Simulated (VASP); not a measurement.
Input of a VASP 6.6.1 run:

Contents of INCAR:

```
PREC = Accurate
ENCUT = 600
EDIFF = 1E-7
ISMEAR = -1
SIGMA = 0.05
LREAL = False
LASPH = True
NELM = 60
ALGO = Fast
ISIF = 2
LWAVE = False
LCHARG = False
LMAXMIX = 4
GGA = PE
NBANDS = 15
```

The input KPOINTS:

```
regular mesh
0
Gamma
  7 7 7
```

POSCAR

```
CsRe
1.0
    0.0000000000      3.4223023900      3.4223023900
    3.4223023900      0.0000000000      3.4223023900
    3.4223023900      3.4223023900      0.0000000000
Cs Re
1 1
Direct
    0.2500000000      0.2500000000      0.2500000000
    0.5000000000      0.5000000000      0.5000000000
```

Contents of KPOINTS_OPT:

```
path GXWKGLUWLK,UX
20
line-mode
reciprocal
 0.0000000000  0.0000000000  0.0000000000  G
 0.5000000000  0.0000000000  0.5000000000  X

 0.5000000000  0.0000000000  0.5000000000  X
 0.5000000000  0.2500000000  0.7500000000  W

 0.5000000000  0.2500000000  0.7500000000  W
 0.3750000000  0.3750000000  0.7500000000  K

 0.3750000000  0.3750000000  0.7500000000  K
 0.0000000000  0.0000000000  0.0000000000  G

 0.0000000000  0.0000000000  0.0000000000  G
 0.5000000000  0.5000000000  0.5000000000  L

 0.5000000000  0.5000000000  0.5000000000  L
 0.6250000000  0.2500000000  0.6250000000  U

 0.6250000000  0.2500000000  0.6250000000  U
 0.5000000000  0.2500000000  0.7500000000  W

 0.5000000000  0.2500000000  0.7500000000  W
 0.5000000000  0.5000000000  0.5000000000  L

 0.5000000000  0.5000000000  0.5000000000  L
 0.3750000000  0.3750000000  0.7500000000  K

 0.6250000000  0.2500000000  0.6250000000  U
 0.5000000000  0.0000000000  0.5000000000  X
```

Potentials or basis: VASP PAW PBE potentials, release 64 (Cs_sv, Re).

Launch:

```sh
$ cat potpaw_PBE.64/Cs_sv/POTCAR potpaw_PBE.64/Re/POTCAR > POTCAR
$ mpirun -np 1 vasp_std > vasp.out
```

(1) Estimate the pressure.

(2) Estimate the band gap along the path.

Results:

(1) -0.8 GPa.

(2) none (metal or under the smearing width).

Caveat: spin-orbit coupling is left out, which moves the levels of the heavy elements.

The PBE band structure behind this (2 atoms in its input) took 4.8 min on one MPI rank of Intel Xeon Platinum 8488C (Sapphire Rapids). The host was shared, so the time is rough.
